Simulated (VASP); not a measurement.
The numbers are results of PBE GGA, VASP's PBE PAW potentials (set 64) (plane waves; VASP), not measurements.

A VASP calculation is set up with these files.

### KPOINTS
```
kpoints
0
Gamma
6 6 3
0 0 0
```

**INCAR**
```
SYSTEM = Ca(ZnP)2
PREC = Accurate
ENCUT = 400
EDIFF = 1E-6
NELM = 100
ALGO = VeryFast
LREAL = .FALSE.
LASPH = .TRUE.
ISMEAR = 0
SIGMA = 0.05
GGA = PE
LMAXMIX = 4
LWAVE = .FALSE.
LCHARG = .FALSE.
ISIF = 2
```

**POSCAR**
```
Ca(ZnP)2
1
    4.0154300000     0.0000000000     0.0000000000
   -2.0077150000     3.4774640000     0.0000000000
    0.0000000000     0.0000000000     6.8128800000
Ca Zn P
1 2 2
Direct
  0.0000000000   0.0000000000   0.0000000000
  0.3333330000   0.6666670000   0.6332800000
  0.6666670000   0.3333330000   0.3667200000
  0.6666670000   0.3333330000   0.7362500000
  0.3333330000   0.6666670000   0.2637500000
```

POTCAR, in this order: Ca_sv Zn P (PBE.64 set). Program: vasp_std.

Problem. Predict the energy per atom (σ→0), pressure, largest force.

Solution. 
```
Property                        Value
---------------------  --------------
energy per atom (σ→0)  -3.686 eV/atom
pressure                     1.37 GPa
largest force              0.172 eV/Å
```

OSZICAR:
```
...
RMM:  36    -0.184310894346E+02   -0.33216E-05   -0.30141E-05   961   0.227E-02    0.344E-03
RMM:  37    -0.184310920291E+02   -0.25945E-05   -0.24144E-05   984   0.210E-02    0.313E-03
RMM:  38    -0.184310941267E+02   -0.20976E-05   -0.18794E-05   917   0.187E-02    0.305E-03
RMM:  39    -0.184310958724E+02   -0.17457E-05   -0.14596E-05   972   0.179E-02    0.292E-03
RMM:  40    -0.184310974180E+02   -0.15456E-05   -0.12960E-05   951   0.163E-02    0.289E-03
RMM:  41    -0.184310986496E+02   -0.12316E-05   -0.99002E-06   938   0.150E-02    0.331E-03
RMM:  42    -0.184310994470E+02   -0.79738E-06   -0.70972E-06   842   0.134E-02
   1 F= -.18431099E+02 E0= -.18431099E+02  d E =-.109738E-12
```

The structure comes from a computed database's CaZn2P2 entry (P-3m1); how it stands against other phases isn't given here. The cell was not relaxed at this level. The run is one of a series of settings (ALGO = VeryFast against the base run), some of them coarse on purpose.
